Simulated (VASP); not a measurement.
A convergence study with VASP on Pt3Ti (L1_2): one setting is varied, all else stays as given below, so the limit is that of these other settings. The cell's lengths are 1 % over those of the tabulated start and one atom is moved, so it is off equilibrium.

```
Pt3Ti
1.0
    3.95920     0.00000     0.00000
    0.00000     3.95920     0.00000
    0.00000     0.00000     3.95920
Ti Pt
1 3
Direct
  0.00000   0.00000   0.00000
  0.00000   0.50000   0.50000
  0.50000   0.00000   0.50000
  0.51531   0.50000   0.00000
```

Level of theory: PBE GGA, VASP's PBE PAW potentials (set 64) (plane waves; VASP). The tightest run used: 1000 eV cut-off, 9×9×9 Γ-centred mesh, first-order Methfessel-Paxton smearing of 0.10 eV, potentials Ti_sv Pt.

The reference is ENCUT = 1000, which took about 8 core-minutes. The timings are rough (shared machines, no repeats); factors under 2 mean little.

Of the settings ENCUT = 150; ENCUT = 200; ENCUT = 250; ENCUT = 300; ENCUT = 350; ENCUT = 400; ENCUT = 450; ENCUT = 500; ENCUT = 550; ENCUT = 600; ENCUT = 650; ENCUT = 700; ENCUT = 750; ENCUT = 800; ENCUT = 850; ENCUT = 1000, which is the lowest that keeps the difference from the reference in the stress, largest component (GPa) within 0.5 from there on, and what does it cost?

ENCUT = 400; its cost over the reference is about 1/5.
```json
[
 {"setting": "ENCUT = 150", "difference in the stress, largest component (GPa)": "223.51", "cost over the reference": "about 1/20"},
 {"setting": "ENCUT = 200", "difference in the stress, largest component (GPa)": "33.18", "cost over the reference": "about 1/9"},
 {"setting": "ENCUT = 250", "difference in the stress, largest component (GPa)": "1.43", "cost over the reference": "about 1/8"},
 {"setting": "ENCUT = 300", "difference in the stress, largest component (GPa)": "0.52", "cost over the reference": "about 1/7"},
 {"setting": "ENCUT = 350", "difference in the stress, largest component (GPa)": "0.66", "cost over the reference": "about 1/8"},
 {"setting": "ENCUT = 400", "difference in the stress, largest component (GPa)": "0.20", "cost over the reference": "about 1/5"},
 {"setting": "ENCUT = 450", "difference in the stress, largest component (GPa)": "0.04", "cost over the reference": "about 1/3"},
 {"setting": "ENCUT = 500", "difference in the stress, largest component (GPa)": "0.07", "cost over the reference": "about 1/2"},
 {"setting": "ENCUT = 550", "difference in the stress, largest component (GPa)": "0.06", "cost over the reference": "about 1/2"},
 {"setting": "ENCUT = 600", "difference in the stress, largest component (GPa)": "0.01", "cost over the reference": "about 1/3"},
 {"setting": "ENCUT = 650", "difference in the stress, largest component (GPa)": "0.01", "cost over the reference": "within a factor of 2"},
 {"setting": "ENCUT = 700", "difference in the stress, largest component (GPa)": "0.00", "cost over the reference": "within a factor of 2"},
 {"setting": "ENCUT = 750", "difference in the stress, largest component (GPa)": "0.02", "cost over the reference": "about 1/2"},
 {"setting": "ENCUT = 800", "difference in the stress, largest component (GPa)": "0.01", "cost over the reference": "within a factor of 2"},
 {"setting": "ENCUT = 850", "difference in the stress, largest component (GPa)": "0.00", "cost over the reference": "within a factor of 2"},
 {"setting": "ENCUT = 1000", "difference in the stress, largest component (GPa)": "0.00", "cost over the reference": "reference"}
]
```

Left out are rungs that failed or repeat a setting and relaxations that didn't move; long series are thinned to 24 rows.

The compound is Pt3Ti in the L1_2 structure. The cell was not relaxed at this level, it is distorted from the ideal structure.
